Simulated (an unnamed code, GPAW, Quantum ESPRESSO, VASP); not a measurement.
Te (P3_121, 3 atoms in the cell) computed with different codes at matched settings

Self-consistent single point.

```
CELL_PARAMETERS angstrom
      2.25721    -3.90959     0.00000
      2.25721     3.90959     0.00000
      0.00000     0.00000     6.00235
ATOMIC_POSITIONS crystal
  Te 0.00000 0.26300 0.66667
  Te 0.73700 0.73700 0.00000
  Te 0.26300 0.00000 0.33333
```

Shared settings, as the unnamed code writes them: kpoints.mp_grid.grid = 5 5 3; scf.occupations.method = fermi_dirac; scf.occupations.width = 0.05 eV. Potentials and cutoffs stand in the table.

```json
[
 {"code": "unnamed code", "model": "PBEsol, default PAW files made with PBE", "pressure (GPa)": "-2.04", "largest force (eV/Å)": "0.064", "gap on the mesh (eV)": "0.975", "cutoff": "default"},
 {"code": "Quantum ESPRESSO", "model": "PBEsol, SSSP 1.1.2 efficiency (PBE) pseudopotentials", "pressure (GPa)": "-1.89", "largest force (eV/Å)": "0.174", "gap on the mesh (eV)": "0.963", "cutoff": "40 Ry"},
 {"code": "GPAW", "model": "PBEsol, GPAW PAW datasets PBEsol (made by gpaw-setup)", "pressure (GPa)": "-2.35", "largest force (eV/Å)": "0.025", "gap on the mesh (eV)": "0.968", "cutoff": "600 eV"},
 {"code": "VASP", "model": "PBEsol, VASP's PBE PAW potentials (set 64)", "pressure (GPa)": "-1.95", "largest force (eV/Å)": "0.086", "gap on the mesh (eV)": "0.970", "cutoff": "300 eV"}
]
```

Gaps are read on the mesh, which is centred on Γ and misses the H point, near which tellurium's band edges lie. They are therefore far larger than the true gap at this level, and their agreement shows only that the codes give like bands at the same k-points.

On the unnamed code's run: spin-orbit coupling is off.

The spread over the programs that give each value: pressure within 0.46 GPa; largest force within 0.149 eV/Å; gap on the mesh within 0.012 eV.

The unnamed code's pressure is given at a fixed set of plane waves, as the other plane-wave codes print theirs. In the force vectors, Quantum ESPRESSO (by 0.098) lies more than 0.08 eV/Å from the median of the plane-wave programs.

VASP's run is marked for a possible Pulay error in its stress at this cutoff; no cutoff test was made.

The starting cell has typed, rounded lattice constants, without a prior relaxation at this level. Its lattice was rescaled by a random factor within 2.5 % of one.

Left out of this page: ABINIT, CP2K, Elk and SIESTA (not drawn, or without a comparable value).

Keys are those of the unnamed code.
